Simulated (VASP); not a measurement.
# MgPbSe2 (CuAu-ordered zincblende type (invented)) (P-4m2) in VASP: relaxation of the atoms with LDA

Aim: the relaxation of the atoms of MgPbSe2 (CuAu-ordered zincblende type (invented)) with LDA.

Program: VASP 6.6.1. These are calculated values, not measurements. Logs are shortened: lines on timing, memory, paths and dates and some standing lists are left out, and cuts for length are marked.

## (1) The cell of the first run

The structure is tetragonal, space group P-4m2 (No. 115). The conventional cell has a = 4.401 Å, b = 4.401 Å, c = 6.498 Å, α = 90.00°, β = 90.00°, γ = 90.00°. Within 3.4 Å of Mg (site symmetry -4m2) lie 4 Se at 2.58 Å. Pb (site symmetry -4m2) has 4 Se at 2.91 Å within 3.8 Å. Within 3.4 Å of Se (site symmetry 2mm) lie 2 Mg at 2.58 Å and 2 Pb at 2.91 Å.

## (2) Relaxation of the atoms, LDA (strain hydro of +0.005)

Input file INCAR:

```
PREC     = Accurate       # precision mode
ENCUT    = 520            # plane-wave cutoff, eV
EDIFF    = 1E-6           # SCF threshold, eV
ISMEAR   = 0              # smearing method
SIGMA    = 0.01           # smearing width, eV
LREAL    = False          # projectors in reciprocal space
LASPH    = True           # aspherical terms in the spheres
NELM     = 80             # most SCF steps
ALGO     = Normal         # electronic algorithm
ISIF     = 2              # what is computed and relaxed
LWAVE    = False          # write WAVECAR
LCHARG   = False          # write CHGCAR
GGA      = CA             # functional
IBRION   = 2              # ionic algorithm
NSW      = 50             # ionic steps
EDIFFG   = -0.002         # ionic threshold
```

Input file KPOINTS:

```
Automatic mesh
0
Gamma
  6 6 4
```

Input file POSCAR:

```
MgPbSe2
1.0
    4.4011759104      0.0000000000      0.0000000000
    0.0000000000      4.4011759104      0.0000000000
    0.0000000000      0.0000000000      6.4982932819
Mg Pb Se
1 1 2
Direct
    0.0000000000      0.0000000000      0.0000000000
    0.5000000000      0.5000000000      0.5000000000
    0.0000000000      0.5000000000      0.2071273367
    0.5000000000      0.0000000000      0.7928726633
```

Potentials or basis: VASP PAW LDA potentials, release 64 (Mg, Pb_d, Se).

Run with:

```sh
> cat potpaw_LDA.64/Mg/POTCAR potpaw_LDA.64/Pb_d/POTCAR potpaw_LDA.64/Se/POTCAR > POTCAR
> mpirun -np 1 vasp_std > vasp.out
```

OUTCAR:

```text
PREC = Accurate
   ENCUT = 520
   EDIFF = 1E-6
   ISMEAR = 0
   LREAL = False
   LASPH = True
   NELM = 80
   ISIF = 2
   GGA = CA
   IBRION = 2
   NSW = 50
   EDIFFG = -0.002

 ion  position               nearest neighbor table
   1  0.000  0.000  0.000-   3 2.58   4 2.58   3 2.58   4 2.58
   2  0.500  0.500  0.500-   3 2.91   4 2.91   4 2.91   3 2.91
   3  0.000  0.500  0.207-   1 2.58   1 2.58   2 2.91   2 2.91
   4  0.500  0.000  0.793-   1 2.58   1 2.58   2 2.91   2 2.91

  LATTYP: Found a simple tetragonal cell.
 ALAT       =     4.4011759104
 C/A-ratio  =     1.4764902413

  Lattice vectors:

 A1 = (   4.4011759104,   0.0000000000,   0.0000000000)
 A2 = (   0.0000000000,   4.4011759104,   0.0000000000)
 A3 = (   0.0000000000,   0.0000000000,   6.4982932819)

Analysis of symmetry for initial positions (statically):
=====================================================================
 Subroutine PRICEL returns:
 Original cell was already a primitive cell.

 Routine SETGRP: Setting up the symmetry group for a
 simple tetragonal supercell.

 Subroutine GETGRP returns: Found  8 space group operations
 (whereof  8 operations were pure point group operations)
 out of a pool of 16 trial point group operations.

The static configuration has the point symmetry D_2d.

Analysis of symmetry for dynamics (positions and initial velocities):
=====================================================================
 Subroutine PRICEL returns:
 Original cell was already a primitive cell.

 Routine SETGRP: Setting up the symmetry group for a
 simple tetragonal supercell.

 Subroutine GETGRP returns: Found  8 space group operations
 (whereof  8 operations were pure point group operations)
 out of a pool of 16 trial point group operations.

The dynamic configuration has the point symmetry D_2d.

 Subroutine INISYM returns: Found  8 space group operations
 (whereof  8 operations are pure point group operations),
 and found     1 'primitive' translations

----------------------------------------------------------------------------------------

                                     Primitive cell

  volume of cell :     125.8742

  direct lattice vectors                    reciprocal lattice vectors
     4.401175910  0.000000000  0.000000000     0.227212004  0.000000000  0.000000000
     0.000000000  4.401175910  0.000000000     0.000000000  0.227212004  0.000000000
     0.000000000  0.000000000  6.498293282     0.000000000  0.000000000  0.153886560

  length of vectors
     4.401175910  4.401175910  6.498293282     0.227212004  0.227212004  0.153886560

  position of ions in fractional coordinates (direct lattice)
     0.000000000  0.000000000  0.000000000
     0.500000000  0.500000000  0.500000000
     0.000000000  0.500000000  0.207127337
     0.500000000  0.000000000  0.792872663

  ion indices of the primitive-cell ions
   primitive index   ion index
                 1           1
                 2           2
                 3           3
                 4           4

----------------------------------------------------------------------------------------

 KPOINTS: Automatic mesh

Automatic generation of k-mesh.
 Grid dimensions read from file:
 generate k-points for:    6    6    4

 Generating k-lattice:

  Cartesian coordinates                     Fractional coordinates (reciprocal lattice)
     0.037868667  0.000000000  0.000000000     0.166666667  0.000000000  0.000000000
     0.000000000  0.037868667  0.000000000     0.000000000  0.166666667  0.000000000
     0.000000000  0.000000000  0.038471640     0.000000000  0.000000000  0.250000000

  Length of vectors
     0.037868667  0.037868667  0.038471640

  Shift w.r.t. Gamma in fractional coordinates (k-lattice)
     0.000000000  0.000000000  0.000000000

 Subroutine IBZKPT returns following result:
 ===========================================

 Found     30 irreducible k-points:

 Following reciprocal coordinates:
            Coordinates               Weight
  0.000000  0.000000  0.000000      1.000000
  0.166667  0.000000  0.000000      4.000000
  0.333333  0.000000  0.000000      4.000000
  0.500000  0.000000  0.000000      2.000000
  0.166667  0.166667  0.000000      4.000000
  0.333333  0.166667  0.000000      8.000000
[... 16 lines left out ...]
  0.333333  0.000000  0.500000      4.000000
  0.500000  0.000000  0.500000      2.000000
 [... further k-points ...]
   k-points           NKPTS =     30   k-points in BZ     NKDIM =     30   number of bands    NBANDS=     18
   number of dos      NEDOS =    301   number of ions     NIONS =      4
   total plane-waves  NPLWV =  62208
   dimension x,y,z NGX =    36 NGY =   36 NGZ =   48
   dimension x,y,z NGXF=    72 NGYF=   72 NGZF=   96
   ions per type =               1   1   2
   NGX,Y,Z   is equivalent  to a cutoff of  13.60, 13.60, 12.28 a.u.
   NGXF,Y,Z  is equivalent  to a cutoff of  27.20, 27.20, 24.56 a.u.
 SYSTEM =  unknown system
   PREC   = accura    normal or accurate (medium, high low for compatibility)
   ISTART =      0    job   : 0-new  1-cont  2-samecut
   ICHARG =      2    charge: 1-file 2-atom 10-const
   ISPIN  =      1    spin polarized calculation?
   LNONCOLLINEAR =      F non collinear calculations
   LSORBIT =      F    spin-orbit coupling
   LASPH  =      T    aspherical Exc in radial PAW
   ENCUT  =  520.0 eV  38.22 Ry    6.18 a.u.   8.18  8.18 12.08*2*pi/ulx,y,z
   NELM   =     80;   NELMIN=  2; NELMDL= -5     # of ELM steps
   EDIFF  = 0.1E-05   stopping-criterion for ELM
   LREAL  =      F    real-space projection
   EDIFFG = -.2E-02   stopping-criterion for IOM
   NSW    =     50    number of steps for IOM
   IBRION =      2    ionic relax: 0-MD 1-quasi-New 2-CG
   NFREE  =      1    steps in history (QN), initial steepest desc. (CG)
   ISIF   =      2    stress and relaxation
   ISYM   =      2    0-nonsym 1-usesym 2-fastsym
   POTIM  = 0.5000    time-step for ionic-motion
   TEBEG  =    0.0;   TEEND  =   0.0 temperature during run
   PSTRESS=    0.0 pullay stress
   NELECT =      28.0000    total number of electrons
   NUPDOWN=      -1.0000    fix difference up-down
   EMIN   =  10.00;   EMAX   =-10.00  energy-range for DOS
   EFERMI =   0.00;   METHOD = LEGACY
   ISMEAR =     0;   SIGMA  =   0.01  broadening in eV -4-tet -1-fermi 0-gaus
   EFERMI_NEDOS =   21; number of points for ismear=-14 and -15
   IALGO  =     38    algorithm
   IMIX   =      4    mixing-type and parameters
     AMIX     =   0.40;   BMIX     =  1.00
     AMIX_MAG =   1.60;   BMIX_MAG =  1.00
  volume/ion in A,a.u.               =      31.47       212.36
  Fermi-wavevector in a.u.,A,eV,Ry     =   0.991932  1.874480 13.387169  0.983929
  Thomas-Fermi vector in A             =   2.123708
   LORBIT       =      0    0 simple, 1 ext, 2 COOP (PROOUT), +10 PAW based schemes
   GGA     = CA    functional components
   LHFCALC =     F    Hartree Fock is set to
   AEXX    =    0.0000 exact exchange contribution
   IVDW    =     0    specifies the selected vdW correction
   LEPSILON=     F    determine dielectric tensor
   LRPA    =     F    only Hartree local field effects (RPA)
 conjugate gradient relaxation of ions
 non-spin polarized calculation
 Gauss-broadening in eV      SIGMA  =   0.01
  energy-cutoff  :      520.00
  volume of cell :      125.87
 maximum number of plane-waves:      3421
 NGX is ok and might be reduce to    36
   NGX = 17   NGY = 17   NGZ = 25

 number of electron      27.9999999 magnetization

 Free energy of the ion-electron system (eV)
  ---------------------------------------------------
  ext. energy  EPLUGINS =         0.00000000
  ---------------------------------------------------
  free energy    TOTEN  =       -17.13446058 eV

  energy without entropy =      -17.13446058  energy(sigma->0) =      -17.13446058

 E-fermi :   2.7329     XC(G=0):  -8.5384

 val. band max:        2.6420561001   @ k =   0.5000   0.5000   0.5000
 cond. band min:       3.3006089431   @ k =   0.5000   0.5000   0.0000
 fundamental gap:      0.6585528430
 Fermi energy:         2.7329096810

 k-point     1 :       0.0000    0.0000    0.0000
  band No.  band energies     occupation
      1     -14.3432      2.00000
      2     -14.2621      2.00000
      3     -14.2517      2.00000
      4     -14.2517      2.00000
      5     -14.2185      2.00000
      6     -10.5898      2.00000
[... 10 lines left out ...]
     17       5.3565      0.00000
     18       5.3565      0.00000

 k-point     2 :       0.1667    0.0000    0.0000
  band No.  band energies     occupation
      1     -14.3357      2.00000
      2     -14.2642      2.00000
      3     -14.2615      2.00000
      4     -14.2514      2.00000
      5     -14.2163      2.00000
      6     -10.4920      2.00000
[... 10 lines left out ...]
     17       5.4555      0.00000
     18       5.8095      0.00000

 k-point     3 :       0.3333    0.0000    0.0000
  band No.  band energies     occupation
      1     -14.3199      2.00000
      2     -14.2822      2.00000
      3     -14.2684      2.00000
      4     -14.2508      2.00000
      5     -14.2113      2.00000
      6     -10.2480      2.00000
[... 10 lines left out ...]
     17       5.6809      0.00000
     18       5.9537      0.00000

 k-point     4 :       0.5000    0.0000    0.0000
  band No.  band energies     occupation
      1     -14.3081      2.00000
      2     -14.2966      2.00000
      3     -14.2705      2.00000
      4     -14.2505      2.00000
      5     -14.2085      2.00000
      6     -10.0495      2.00000
[... 10 lines left out ...]
     17       5.7754      0.00000
     18       5.8147      0.00000

 k-point     5 :       0.1667    0.1667    0.0000
  band No.  band energies     occupation
      1     -14.3283      2.00000
      2     -14.2664      2.00000
      3     -14.2628      2.00000
      4     -14.2590      2.00000
      5     -14.2142      2.00000
      6     -10.3969      2.00000
[... 10 lines left out ...]
     17       5.8742      0.00000
     18       6.2054      0.00000

 k-point     6 :       0.3333    0.1667    0.0000
  band No.  band energies     occupation
      1     -14.3130      2.00000
      2     -14.2813      2.00000
      3     -14.2708      2.00000
      4     -14.2591      2.00000
      5     -14.2096      2.00000
      6     -10.1615      2.00000
[... 307 lines left out ...]
 k-point    21 :       0.0000    0.0000    0.5000
  band No.  band energies     occupation
      1     -14.3438      2.00000
      2     -14.2621      2.00000
      3     -14.2518      2.00000
      4     -14.2518      2.00000
      5     -14.2178      2.00000
      6     -10.2434      2.00000
[... 10 lines left out ...]
     17       5.6607      0.00000
     18       5.9228      0.00000

 k-point    22 :       0.1667    0.0000    0.5000
  band No.  band energies     occupation
      1     -14.3363      2.00000
      2     -14.2642      2.00000
      3     -14.2617      2.00000
      4     -14.2515      2.00000
      5     -14.2156      2.00000
      6     -10.1824      2.00000
[... 10 lines left out ...]
     17       5.7979      0.00000
     18       5.8190      0.00000

 k-point    23 :       0.3333    0.0000    0.5000
  band No.  band energies     occupation
      1     -14.3203      2.00000
      2     -14.2827      2.00000
      3     -14.2684      2.00000
      4     -14.2509      2.00000
      5     -14.2107      2.00000
      6     -10.0804      2.00000
[... 10 lines left out ...]
     17       5.5254      0.00000
     18       6.1537      0.00000

 k-point    24 :       0.5000    0.0000    0.5000
  band No.  band energies     occupation
      1     -14.3081      2.00000
      2     -14.2976      2.00000
      3     -14.2704      2.00000
      4     -14.2506      2.00000
      5     -14.2080      2.00000
      6     -10.0327      2.00000
[... 10 lines left out ...]
     17       6.0177      0.00000
     18       6.2573      0.00000

 [... further k-points ...]

------------------------ aborting loop because EDIFF is reached ----------------------------------------

  FORCE on cell =-STRESS in cart. coord.  units (eV):
  Direction    XX          YY          ZZ          XY          YZ          ZX
  --------------------------------------------------------------------------------------
  -------------------------------------------------------------------------------------
  Total       -0.5283901     -0.5283901     -0.6017408      0.0000000      0.0000000      0.0000000
  in kB       -6.7255604     -6.7255604     -7.6591979      0.0000000      0.0000000      0.0000000
  external PRESSURE =      -7.0367729 kB  Pullay stress =       0.0000000 kB

 VOLUME and BASIS-vectors are now :
 -----------------------------------------------------------------------------
  energy-cutoff  :      520.00
  volume of cell :      125.87
      direct lattice vectors                 reciprocal lattice vectors
     4.401175910  0.000000000  0.000000000     0.227212004  0.000000000  0.000000000
     0.000000000  4.401175910  0.000000000     0.000000000  0.227212004  0.000000000
     0.000000000  0.000000000  6.498293282     0.000000000  0.000000000  0.153886560

 POSITION                                       TOTAL-FORCE (eV/Angst)
 -----------------------------------------------------------------------------------
      0.00000      0.00000      0.00000         0.000000     -0.000000      0.000000
      2.20059      2.20059      3.24915        -0.000000      0.000000      0.000000
      0.00000      2.20059      1.34597         0.000000     -0.000000     -0.001548
      2.20059      0.00000      5.15232         0.000000     -0.000000      0.001548
 -----------------------------------------------------------------------------------
    total drift:                                0.000000      0.000000      0.000000

  FREE ENERGIE OF THE ION-ELECTRON SYSTEM (eV)
  ---------------------------------------------------
  free  energy   TOTEN  =       -17.1344605849 eV

  energy  without entropy=      -17.1344605849  energy(sigma->0) =      -17.13446058

 reached required accuracy - stopping structural energy minimisation
```

It took 46 s on 1 thread of Intel Xeon Platinum 8559C (Emerald Rapids), shared host; peak memory 0.25 GiB.

Results:

| Quantity | Value |
| --- | --- |
| Free energy | -17.1345 eV |
| Pressure after relaxing | -0.7 GPa |
| Band gap on the k mesh | 0.66 eV (least direct gap 1.40 eV) |

Final structure:
```
CELL_PARAMETERS angstrom
4.40118 0.00000 0.00000
0.00000 4.40118 0.00000
0.00000 0.00000 6.49829
ATOMIC_POSITIONS crystal
Mg 0.00000 0.00000 0.00000
Pb 0.50000 0.50000 0.50000
Se 0.00000 0.50000 0.20713
Se 0.50000 0.00000 0.79287
```

Caveat: the cell differs from its parent crystal (strain hydro of +0.005); spin-orbit coupling is left out, which moves the levels of the heavy elements. A k mesh can miss the band edges.
